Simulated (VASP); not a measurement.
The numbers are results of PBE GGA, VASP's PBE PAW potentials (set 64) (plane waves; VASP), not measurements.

The input files of a VASP run:

File POSCAR:
```
Rb(211) slab
1
    4.9124311498    -0.0000000000     0.0000000000
   -0.0000000000     8.0219660816     0.0000000000
   -0.0000000000     0.0000000000    24.3224005436
Rb
4
Direct
  0.5000000000   0.7500000000   0.3571850000
  0.8333330000   0.2500000000   0.4523950000
  0.1666670000   0.7500000000   0.5476050000
  0.5000000000   0.2500000000   0.6428150000
```

KPOINTS:
```
K-points
0
gamma
  6 4 1
0 0 0
```

**INCAR**
```
# general
SYSTEM =Rb(211) slab
PREC   =Normal
ENCUT  =400
LREAL  =.FALSE.
LASPH  =.TRUE.

# electronic loop
EDIFF  =1E-5
NELM   =100
NELMIN =4
ALGO   =Normal
LMAXMIX=4

# smearing
ISMEAR =1
SIGMA  =0.1

# functional
GGA    =PE

# ions
IBRION =2
NSW    =50
ISIF   =2
EDIFFG =-0.03

# output
LWAVE  =.TRUE.
LCHARG =.FALSE.

# other
LDIPOL =.TRUE.
IDIPOL =3
DIPOL  =0.5 0.5 0.5
```

POTCAR, in this order: Rb_sv (PBE.64 set). Program: vasp_std.

Problem. What will the output report for the number of irreducible k-points (NKPTS), largest plane-wave count, number of space-group operations, FFT grid (NGX, NGY, NGZ)?

Solution. 
```
Property                                        Value
--------------------------------------  -------------
number of irreducible k-points (NKPTS)             12
largest plane-wave count                        17472
number of space-group operations                    4
FFT grid (NGX, NGY, NGZ)                24 × 40 × 120
```

The cell is a thin slab with vacuum, built from Rb (bcc): (211) face.
